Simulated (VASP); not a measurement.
# Ge under a change of volume

How do the elastic response and the band edges of Ge follow a change of volume?

Main program and level: VASP 6.6.1; PBEsol; plane waves and PAW (Ge_d), in the first sound run; inputs show where later runs differ.

**1. The starting structure**

The structure is cubic, space group Fd-3m (No. 227). The conventional cell has a = 5.658 Å, b = 5.658 Å, c = 5.658 Å, α = 90.00°, β = 90.00°, γ = 90.00°. Nearest to Ge lie 4 Ge at 2.45 Å.

**2. Relax the crystal, PBEsol**

The series starts from the cell that this level prefers, so that zero strain is near zero stress.

Level: PBEsol; plane waves and PAW (Ge_d).

INCAR reads:

```
SYSTEM = Ge
PREC = Accurate
ENCUT = 470
EDIFF = 1E-07
NELM = 120
ISMEAR = 0
SIGMA = 0.02
LREAL = .FALSE.
ALGO = Normal
GGA = PS
NBANDS = 20
LASPH = .TRUE.
LORBIT = 11
LWAVE = .FALSE.
LCHARG = .FALSE.
KPAR = 16
IBRION = 2
NSW = 40
ISIF = 3
EDIFFG = -0.005
POTIM = 0.4
```

POSCAR reads:

```
Ge
1.0
    0.0000000000      2.8290000000      2.8290000000
    2.8290000000      0.0000000000      2.8290000000
    2.8290000000      2.8290000000      0.0000000000
Ge
2
Direct
    0.0000000000      0.0000000000      0.0000000000
    0.2500000000      0.2500000000      0.2500000000
```

KPOINTS reads:

```
Automatic mesh
0
Gamma
9 9 9
0 0 0
```

PAW data sets: Ge_d (PBE family, release 64).

Command:

```console
$ mpirun -np 16 vasp_std
```

The program printed:

```text
[banner, memory and clock lines left out]
running   16 mpi-ranks, on    1 nodes
[...]
|                                                                             |
|           W    W    AA    RRRRR   N    N  II  N    N   GGGG   !!!           |
|           W    W   A  A   R    R  NN   N  II  NN   N  G    G  !!!           |
|           W    W  A    A  R    R  N N  N  II  N N  N  G       !!!           |
|           W WW W  AAAAAA  RRRRR   N  N N  II  N  N N  G  GGG   !            |
|           WW  WW  A    A  R   R   N   NN  II  N   NN  G    G                |
|           W    W  A    A  R    R  N    N  II  N    N   GGGG   !!!           |
|                                                                             |
|     For optimal performance we recommend to set                             |
|       NCORE = 2 up to number-of-cores-per-socket                            |
|     NCORE specifies how many cores store one orbital (NPAR=cpu/NCORE).      |
|     This setting can greatly improve the performance of VASP for DFT.       |
[...]
DAV:  12    -0.986720076845E+01    0.32590E-06   -0.11601E-06  1832   0.202E-02    0.292E-04
DAV:  13    -0.986720072505E+01    0.43401E-07   -0.25219E-08   972   0.191E-03
   1 F= -.98672007E+01 E0= -.98671766E+01  d E =-.986720E+01
[...]
N       E                     dE             d eps       ncg     rms          rms(c)
DAV:   1    -0.987787164621E+01   -0.10671E-01   -0.13955E-01  1916   0.728E+00    0.599E-01
DAV:   2    -0.987012960994E+01    0.77420E-02   -0.10020E-02  1828   0.195E+00    0.297E-01
DAV:   3    -0.986767341153E+01    0.24562E-02   -0.38716E-03  1868   0.106E+00    0.698E-02
DAV:   4    -0.986749086421E+01    0.18255E-03   -0.46365E-04  1808   0.414E-01    0.149E-02
DAV:   5    -0.986748796901E+01    0.28952E-05   -0.30941E-05  1652   0.104E-01    0.107E-02
DAV:   6    -0.986748735535E+01    0.61366E-06   -0.18381E-06  1796   0.239E-02    0.613E-04
DAV:   7    -0.986748727221E+01    0.83139E-07   -0.95221E-08   964   0.523E-03
   2 F= -.98674873E+01 E0= -.98674661E+01  d E =-.286547E-03
 trial-energy change:   -0.000287  1 .order   -0.000299   -0.000583   -0.000016
 step:   1.0321(harm=  1.0277)  dis= 0.00000  next Energy=    -9.867488 (dE=-0.287E-03)
 reached required accuracy - stopping structural energy minimisation
```

It took 9.4 s on 16 MPI ranks of AMD EPYC 7R43, shared host; peak memory 2.4 GiB; 95 s of CPU time.

The logs omit lines about the potential files and the build; timing stands in the text.

OUTCAR, selected parts (step 2):

```text
  Total        0.0027004      0.0027004      0.0027004      0.0000000      0.0000000      0.0000000
  in kB        0.0949943      0.0949943      0.0949943      0.0000000      0.0000000      0.0000000
  external PRESSURE =       0.0949943 kB  Pullay stress =       0.0000000 kB

 POSITION                                       TOTAL-FORCE (eV/Angst)
 -----------------------------------------------------------------------------------
      2.83448      0.00000      2.83448         0.000000      0.000000      0.000000
      1.41724      1.41724      1.41724        -0.000000     -0.000000     -0.000000
 -----------------------------------------------------------------------------------
    total drift:                                0.000000      0.000000      0.000000

  FREE ENERGIE OF THE ION-ELECTRON SYSTEM (eV)
  ---------------------------------------------------
  free  energy   TOTEN  =        -9.8674872722 eV

  energy  without entropy=       -9.8674449503  energy(sigma->0) =       -9.86746611

 reached required accuracy - stopping structural energy minimisation

[... 3 further parts left out ...]
[key lines of the parts left out:]
E-fermi :   4.8111
```

Read from the output:

| Quantity | Value |
| --- | --- |
| energy(sigma→0) of the program | -9.8675 eV |
| stress, compression positive | xx, yy, zz 0.01, 0.01, 0.01 GPa |
| volume | 45.546 Å³ |
| ionic steps | 2 |

**3. Relax at fixed volume, PBEsol**

One member in full: the volume is scaled by 0.985, and the cell is held.

Level: PBEsol; plane waves and PAW (Ge_d).

Edit INCAR of step 2 so:

```diff
@@ -15,7 +15,8 @@
 LCHARG = .FALSE.
-KPAR = 16
+KPAR = 4
 IBRION = 2
 NSW = 40
-ISIF = 3
-EDIFFG = -0.005
+ISIF = 2
+EDIFFG = -0.004
 POTIM = 0.4
+MAXMIX = 40
```

POSCAR reads:

```
Ge
1.0
    0.0000000000      2.8202335014      2.8202335014
    2.8202335014      0.0000000000      2.8202335014
    2.8202335014      2.8202335014      0.0000000000
Ge
2
Direct
    0.0000000000      0.0000000000      0.0000000000
    0.2500000000      0.2500000000      0.2500000000
```

KPOINTS is that of step 2.

Command:

```console
$ mpirun -np 4 vasp_std
```

The program printed:

```text
[banner, memory and clock lines left out]
running    4 mpi-ranks, on    1 nodes
[...]
[... a notice as in an earlier step ...]

 LDA part: xc-table for (Slater+PW92), standard interpolation
 POSCAR, INCAR and KPOINTS ok, starting setup
[...]
entering main loop
       N       E                     dE             d eps       ncg     rms          rms(c)
DAV:   1     0.173606324743E+03    0.17361E+03   -0.13953E+04  1496   0.363E+03
DAV:   2     0.138989341255E+02   -0.15971E+03   -0.15603E+03  1400   0.567E+02
DAV:   3    -0.929914157850E+01   -0.23198E+02   -0.23026E+02  1592   0.139E+02
DAV:   4    -0.100098002797E+02   -0.71066E+00   -0.71028E+00  1572   0.288E+01
[...]
DAV:  11    -0.986488430135E+01   -0.89129E-06   -0.57202E-06  1896   0.394E-02    0.180E-03
DAV:  12    -0.986488400358E+01    0.29777E-06   -0.10375E-06  1856   0.192E-02    0.276E-04
DAV:  13    -0.986488395839E+01    0.45193E-07   -0.23145E-08   960   0.168E-03
   1 F= -.98648840E+01 E0= -.98648833E+01  d E =-.986488E+01
[...]
reached required accuracy - stopping structural energy minimisation
```

Wall time 10 s (4 MPI ranks); peak memory 0.5 GiB; 27 s of CPU time.

OUTCAR, selected parts (step 3):

```text
  Total        0.2679513      0.2679513      0.2679513      0.0000000     -0.0000000      0.0000000
  in kB        9.5693236      9.5693236      9.5693236      0.0000000     -0.0000000      0.0000000
  external PRESSURE =       9.5693236 kB  Pullay stress =       0.0000000 kB

 POSITION                                       TOTAL-FORCE (eV/Angst)
 -----------------------------------------------------------------------------------
      0.00000      0.00000      0.00000        -0.000000     -0.000000     -0.000000
      1.41012      1.41012      1.41012         0.000000      0.000000      0.000000
 -----------------------------------------------------------------------------------
    total drift:                                0.000000      0.000000      0.000000

  FREE ENERGIE OF THE ION-ELECTRON SYSTEM (eV)
  ---------------------------------------------------
  free  energy   TOTEN  =        -9.8648839584 eV

  energy  without entropy=       -9.8648826962  energy(sigma->0) =       -9.86488333

[... 2 parts as in an earlier step ...]

[... 2 further parts left out ...]
[key lines of the parts left out:]
E-fermi :   4.9934
```

Read from the output:

- energy(sigma→0) of the program: -9.8649 eV
- stress, compression positive: xx, yy, zz 0.96, 0.96, 0.96 GPa
- ionic steps: 1

**4. Band edges, TB-mBJ with spin-orbit coupling**

Short lines in KPOINTS_OPT sample the zone centre along and across the axis, for masses, and the other valleys.

Level: TB-mBJ, spin-orbit coupling; plane waves and PAW (Ge_d).

INCAR reads:

```
SYSTEM = Ge
PREC = Accurate
ENCUT = 470
EDIFF = 1E-06
NELM = 150
ISMEAR = 0
SIGMA = 0.02
LREAL = .FALSE.
ALGO = Normal
METAGGA = MBJ
LASPH = .TRUE.
LNONCOLLINEAR = .TRUE.
MAGMOM = 0 0 0 0 0 0
NBANDS = 38
GGA_COMPAT = .FALSE.
LSORBIT = .TRUE.
LWAVE = .FALSE.
LCHARG = .FALSE.
KPAR = 4
```

POSCAR is that of step 3.

KPOINTS reads:

```
Automatic mesh
0
Gamma
7 7 7
0 0 0
```

KPOINTS_OPT reads:

```
Line mode
6
Line-mode
Reciprocal
  0.00000000   0.00000000   0.00000000
  0.02244271   0.02244271   0.00000000

  0.00000000   0.00000000   0.00000000
  0.00000000  -0.02244271  -0.02244271

  0.31000000   0.31000000   0.00000000
  0.50000000   0.50000000   0.00000000

  0.00000000   0.31000000   0.31000000
  0.00000000   0.50000000   0.50000000

  0.45000000   0.45000000   0.45000000
  0.50000000   0.50000000   0.50000000

  0.45000000   0.00000000   0.00000000
  0.50000000   0.00000000   0.00000000

  0.42500000   0.42500000   0.00000000
  0.42500000   0.44744271   0.02244271

  0.50000000   0.50000000   0.50000000
  0.48413061   0.51586939   0.50000000
```

Command:

```console
$ mpirun -np 4 vasp_ncl
```

The program printed:

```text
[banner, memory and clock lines left out]
running    4 mpi-ranks, on    1 nodes
[...]
[... a notice as in an earlier step ...]

 LDA part: xc-table for (None), standard interpolation
 POSCAR, INCAR and KPOINTS ok, starting setup
[...]
entering main loop
       N       E                     dE             d eps       ncg     rms          rms(c)
DAV:   1     0.478180892275E+03    0.47818E+03   -0.12769E+04  1844   0.377E+03
DAV:   2     0.262752528164E+03   -0.21543E+03   -0.20775E+03  1520   0.822E+02
DAV:   3     0.221324922611E+03   -0.41428E+02   -0.41005E+02  1650   0.197E+02
DAV:   4     0.219117379706E+03   -0.22075E+01   -0.22017E+01  1814   0.542E+01
[...]
DAV:  30     0.219566731699E+03    0.30725E-05   -0.17996E-11   760   0.467E-05    0.513E-06
DAV:  31     0.219566730352E+03   -0.13463E-05   -0.54305E-12   760   0.309E-05    0.268E-06
DAV:  32     0.219566730414E+03    0.61702E-07   -0.26655E-12   760   0.145E-05
   1 F= 0.21956673E+03 E0= 0.21956673E+03  d E =-.207544E-37  mag=    -0.0000    -0.0000     0.0000
 Start KPOINTS_OPT (optional k-point list driver)
k-point batch [1-20\48]
       N       E                     dE             ncg
DAV:   1    -0.270510988434E+04   -0.87257E+04     1840
DAV:   2    -0.692613456172E+04   -0.42210E+04     1520
DAV:   3    -0.774375400687E+04   -0.81762E+03     1740
DAV:   4    -0.778769879422E+04   -0.43945E+02     1716
[...]
DAV:   8    -0.778874425670E+04   -0.53797E-04     1892
DAV:   9    -0.778874425916E+04   -0.24576E-05     1216
DAV:  10    -0.778874425928E+04   -0.12703E-06      892
[...]
k-point batch [41-48\48]
       N       E                     dE             ncg
DAV:   1     0.834719983977E+04   -0.73289E+04      760
DAV:   2     0.667360454085E+04   -0.16736E+04      608
DAV:   3     0.636284748676E+04   -0.31076E+03      664
DAV:   4     0.634643397076E+04   -0.16414E+02      680
[...]
DAV:   8     0.634598335890E+04   -0.35145E-04      776
DAV:   9     0.634598335672E+04   -0.21878E-05      560
DAV:  10     0.634598335659E+04   -0.12827E-06      464
```

It took 2.4 min on 4 MPI ranks; peak memory 1.1 GiB.

From OUTCAR (step 4):

```text
  LATTYP: Found a face centered cubic cell.
 ALAT       =     5.6404670028

 Subroutine GETGRP returns: Found 48 space group operations
 (whereof 24 operations were pure point group operations)

The static configuration has the point symmetry T_d .
 The point group associated with its full space group is O_h .

 Found     20 irreducible k-points:

   k-points           NKPTS =     20   k-points in BZ     NKDIM =     20   number of bands    NBANDS=     38

   dimension x,y,z NGX =    28 NGY =   28 NGZ =   28
   dimension x,y,z NGXF=    56 NGYF=   56 NGZF=   56

   ENCUT  =  470.0 eV  34.54 Ry    5.88 a.u.   7.05  7.05  7.05*2*pi/ulx,y,z

   NELECT =      28.0000    total number of electrons

 E-fermi :   5.3810

 k-point     1 :       0.0000    0.0000    0.0000
  band No.  band energies     occupation
    ...
     24       4.9288      1.00000
     25       5.2054      1.00000
     26       5.2054      1.00000
     27       5.2054      1.00000
     28       5.2054      1.00000
     29       5.9668      0.00000
     30       5.9668      0.00000
     31       7.8023      0.00000
     32       7.8023      0.00000
     33       8.0025      0.00000
    ...

 k-point     2 :       0.1429    0.0000    0.0000
  band No.  band energies     occupation
    ...
     24       2.6494      1.00000
     25       4.6282      1.00000
     26       4.6282      1.00000
     27       4.8069      1.00000
     28       4.8069      1.00000
     29       6.6834      0.00000
     30       6.6834      0.00000
     31       8.4133      0.00000
     32       8.4134      0.00000
     33       8.5483      0.00000
    ...

  Total     -210.7310323   -210.7310323   -210.7310323     -0.0000000      0.0000000     -0.0000000
  in kB    -7525.8209138  -7525.8209138  -7525.8209138     -0.0000000      0.0000000     -0.0000000
  external PRESSURE =   -7525.8209138 kB  Pullay stress =       0.0000000 kB

  FREE ENERGIE OF THE ION-ELECTRON SYSTEM (eV)
  ---------------------------------------------------
  free  energy   TOTEN  =       219.5667304139 eV

  energy  without entropy=      219.5667304139  energy(sigma->0) =      219.56673041

 Spin-Orbit-Coupling matrix elements
 Ion:    1  E_soc:     -0.0170067
 Ion:    2  E_soc:     -0.0170067

[... 2 parts as in an earlier step ...]

[... 7 further parts left out ...]
```

**5. Band edges, r2SCAN**

Short lines in KPOINTS_OPT sample the zone centre along and across the axis, for masses, and the other valleys.

Level: r2SCAN; plane waves and PAW (Ge_d).

INCAR reads:

```
SYSTEM = Ge
PREC = Accurate
ENCUT = 470
EDIFF = 1E-06
NELM = 100
ISMEAR = 0
SIGMA = 0.02
LREAL = .FALSE.
ALGO = Normal
METAGGA = R2SCAN
LASPH = .TRUE.
NBANDS = 19
LWAVE = .FALSE.
LCHARG = .FALSE.
KPAR = 4
```

POSCAR is that of step 4.

KPOINTS is that of step 4.

KPOINTS_OPT is that of step 4.

Command:

```console
$ mpirun -np 4 vasp_std
```

The program printed:

```text
[... set-up lines as in an earlier step ...]
 entering main loop
       N       E                     dE             d eps       ncg     rms          rms(c)
DAV:   1     0.151965521495E+03    0.15197E+03   -0.14640E+04   774   0.387E+03
DAV:   2    -0.742457903274E+01   -0.15939E+03   -0.15583E+03   763   0.568E+02
DAV:   3    -0.296966215778E+02   -0.22272E+02   -0.22092E+02   841   0.146E+02
DAV:   4    -0.303999280046E+02   -0.70331E+00   -0.70259E+00   841   0.304E+01
[...]
DAV:  12    -0.277200587621E+02   -0.51432E-05   -0.26663E-05   938   0.907E-02    0.356E-03
DAV:  13    -0.277200611603E+02   -0.23983E-05   -0.27708E-06   675   0.329E-02    0.192E-03
DAV:  14    -0.277200607720E+02    0.38834E-06   -0.11156E-06   416   0.193E-02
   1 F= -.27720061E+02 E0= -.27720061E+02  d E =-.268139E-12
 Start KPOINTS_OPT (optional k-point list driver)
k-point batch [1-20\48]
       N       E                     dE             ncg
DAV:   1    -0.444988508188E+04   -0.11817E+05      799
DAV:   2    -0.763881245996E+04   -0.31889E+04      760
DAV:   3    -0.809812829418E+04   -0.45932E+03      865
DAV:   4    -0.811287833793E+04   -0.14750E+02      832
DAV:   5    -0.811312894347E+04   -0.25061E+00      810
DAV:   6    -0.811313656797E+04   -0.76245E-02      850
DAV:   7    -0.811313691127E+04   -0.34330E-03      887
DAV:   8    -0.811313692227E+04   -0.11003E-04      725
DAV:   9    -0.811313692283E+04   -0.55406E-06      416
[...]
k-point batch [41-48\48]
       N       E                     dE             ncg
DAV:   1     0.813708603009E+04   -0.85054E+04      307
DAV:   2     0.685588328934E+04   -0.12812E+04      312
DAV:   3     0.667675641329E+04   -0.17913E+03      322
DAV:   4     0.667150156480E+04   -0.52548E+01      349
DAV:   5     0.667140732613E+04   -0.94239E-01      352
DAV:   6     0.667140434184E+04   -0.29843E-02      340
DAV:   7     0.667140419431E+04   -0.14753E-03      392
DAV:   8     0.667140418977E+04   -0.45413E-05      322
DAV:   9     0.667140418957E+04   -0.19660E-06      224
```

Wall time 51 s (4 MPI ranks); peak memory 0.51 GiB; 2.3 min of CPU time.

From OUTCAR (step 5):

```text
  Total        0.2969276      0.2969276      0.2969276     -0.0000000      0.0000000     -0.0000000
  in kB       10.6041511     10.6041511     10.6041511     -0.0000000      0.0000000     -0.0000000
  external PRESSURE =      10.6041511 kB  Pullay stress =       0.0000000 kB

 POSITION                                       TOTAL-FORCE (eV/Angst)
 -----------------------------------------------------------------------------------
      0.00000      0.00000      0.00000         0.000000      0.000000      0.000000
      1.41012      1.41012      1.41012        -0.000000     -0.000000     -0.000000
 -----------------------------------------------------------------------------------
    total drift:                                0.000000      0.000000      0.000000

  FREE ENERGIE OF THE ION-ELECTRON SYSTEM (eV)
  ---------------------------------------------------
  free  energy   TOTEN  =       -27.7200607720 eV

  energy  without entropy=      -27.7200607720  energy(sigma->0) =      -27.72006077

[... 1 part as in an earlier step ...]

[... 2 further parts left out ...]
[key lines of the parts left out:]
E-fermi :   4.9843
```

Numbers from this step:

| Property | Result |
| --- | --- |
| energy(sigma→0) of the program | -27.7201 eV |
| stress, compression positive | xx, yy, zz 1.06, 1.06, 1.06 GPa |

The run ends at a pressure of 1.06 GPa.

(Continued in part 2 of 2.)

[Lines on the potential files, build, host, timing and source positions are cut from VASP's logs without a mark.]

[Logs are printed without paths, hosts, clocks, repeated set-up lines and the standing remarks that a program may print on its own settings, such as how far it seeks lower states.]

[Hosts, paths, dates, database ids (printed as entryN), source tags and the programs' standing remarks are cut or masked in the printed files.]

[In band tables of VASP the shares of atoms and orbitals are scaled to a sum of 1 inside the atoms' spheres.]
